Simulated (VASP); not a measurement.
OSZICAR of a VASP run on ZnTe (zinc blende):

File OSZICAR:
```
       N       E                     dE             d eps       ncg     rms          rms(c)
DAV:   1     0.773180464716E+02    0.77318E+02   -0.82057E+03   520   0.137E+03
DAV:   2    -0.965458690086E+00   -0.78284E+02   -0.75061E+02   555   0.251E+02
DAV:   3    -0.530121040057E+01   -0.43358E+01   -0.43188E+01   635   0.606E+01
DAV:   4    -0.536021403629E+01   -0.59004E-01   -0.58996E-01   695   0.718E+00
DAV:   5    -0.536090442646E+01   -0.69039E-03   -0.69039E-03   658   0.585E-01    0.451E+00
DAV:   6    -0.519511249321E+01    0.16579E+00   -0.58426E-01   656   0.215E+01    0.356E+00
DAV:   7    -0.518523161872E+01    0.98809E-02   -0.11076E-01   580   0.382E+00    0.142E+00
DAV:   8    -0.518528848836E+01   -0.56870E-04   -0.45195E-03   657   0.687E-01    0.377E-01
DAV:   9    -0.518553483940E+01   -0.24635E-03   -0.10333E-03   570   0.323E-01    0.124E-01
DAV:  10    -0.518555322207E+01   -0.18383E-04   -0.74636E-05   625   0.872E-02    0.946E-02
DAV:  11    -0.518560895864E+01   -0.55737E-04   -0.95178E-05   560   0.658E-02    0.514E-02
DAV:  12    -0.518560966333E+01   -0.70469E-06   -0.39453E-06   620   0.294E-02
   1 F= -.51856097E+01 E0= -.51856097E+01  d E =-.518561E+01
       N       E                     dE             d eps       ncg     rms          rms(c)
DAV:   1    -0.518634457185E+01   -0.73561E-03   -0.99563E-03   635   0.192E+00    0.197E-01
DAV:   2    -0.518570283042E+01    0.64174E-03   -0.25788E-03   620   0.124E+00    0.659E-02
DAV:   3    -0.518562140366E+01    0.81427E-04   -0.71179E-05   550   0.872E-02    0.337E-02
DAV:   4    -0.518559851521E+01    0.22888E-04   -0.19986E-05   605   0.384E-02    0.122E-02
DAV:   5    -0.518559729663E+01    0.12186E-05   -0.14900E-06   382   0.145E-02    0.761E-03
DAV:   6    -0.518559697688E+01    0.31976E-06   -0.11491E-06   330   0.136E-02
   2 F= -.51855970E+01 E0= -.51855970E+01  d E =0.126865E-04
```

Question: Which electronic solver shows in the log?

Answer: It is blocked Davidson (ALGO = Normal, or the opening steps of other solvers). The INCAR had ALGO = Normal.

Question: Can the final energy be trusted as converged?

Answer: Self-consistency was reached. It stopped with EDIFF = 1E-6, NELM = 100, NSW = 60 and EDIFFG = -0.01 after 2 ionic steps (PBE GGA, plane waves, VASP's PBE PAW potentials (set 64)).

The compound is ZnTe in the zinc blende structure. This run relaxes it. Symmetry was kept, so distortions that lower it aren't found. The start is the result of an earlier pass.
